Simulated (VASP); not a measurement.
VASP runs on MnAs (NiAs type) share one base input (PBE GGA, plane waves, VASP's PBE PAW potentials (set 64)) and change the settings named in each case.

INCAR:
```
SYSTEM  =  MnAs
PREC  =  Accurate; ENCUT  =  400; LREAL  =  .FALSE.
LASPH  =  .TRUE.
EDIFF  =  1E-6; NELM  =  100; ALGO  =  Normal
LMAXMIX  =  4
ISMEAR  =  1; SIGMA  =  0.1
GGA  =  PE
MAGMOM  =  2*3.6 2*0.0
ISPIN  =  2
ISIF  =  2
LWAVE  =  .FALSE.; LCHARG  =  .FALSE.; LORBIT  =  10
```

File POSCAR:
```
MnAs
3.720
  0.5000000000  -0.8660252688   0.0000000000
  0.5000000000   0.8660252688   0.0000000000
  0.0000000000   0.0000000000   1.5322580645
Mn As
2 2
Cartesian
  0.0000000000   0.0000000000   0.7661290323
  0.0000000000   0.0000000000   0.0000000000
  0.5000000000   0.2886756670   0.3830645161
  0.5000000000  -0.2886756670   1.1491935484
```

### KPOINTS
```
Automatic mesh
0
Gamma
9 9 5
0 0 0
```

POTCAR, in this order: Mn_pv As (PBE.64 set). Program: vasp_std.

| change | E (eV/atom) | P (GPa) | moment (μB) | −TS (eV) |
|---|---|---|---|---|
| base run | -7.0520 | -4.58 | 6.27 | 0.0006 |
| ISMEAR = -1, SIGMA = 0.01 | -7.0519 | -4.47 | 6.30 | -0.0011 |
| ISMEAR = 2, SIGMA = 0.5 | ? | ? | ? | ? |
| ISMEAR = -1 | -7.0520 | -4.61 | 6.24 | -0.0880 |
| ISMEAR = 0, SIGMA = 0.02 | -7.0519 | -4.45 | 6.30 | -0.0007 |
| ISMEAR = 2, SIGMA = 0.05 | -7.0519 | -4.46 | 6.30 | -0.0004 |
| ISMEAR = 0, SIGMA = 0.01 | -7.0520 | -4.46 | 6.31 | -0.0001 |
| ISMEAR = -5, SIGMA removed | -7.0541 | -4.45 | 6.30 | 0.0000 |
| ISMEAR = -4, SIGMA removed | ? | ? | ? | ? |

What belongs in the gaps?

- ISMEAR = -4, SIGMA removed, E (eV/atom): -7.0402
- ISMEAR = -4, SIGMA removed, P (GPa): -4.45
- ISMEAR = -4, SIGMA removed, moment (μB): 6.29
- ISMEAR = -4, SIGMA removed, −TS (eV): 0.0000
- ISMEAR = 2, SIGMA = 0.5, E (eV/atom): -7.0525
- ISMEAR = 2, SIGMA = 0.5, P (GPa): -4.38
- ISMEAR = 2, SIGMA = 0.5, moment (μB): 6.31
- ISMEAR = 2, SIGMA = 0.5, −TS (eV): -0.0058

The moments were started parallel, and other spin orders were not tried in this run.

The compound is MnAs in the NiAs type structure. The cell was not relaxed at this level.
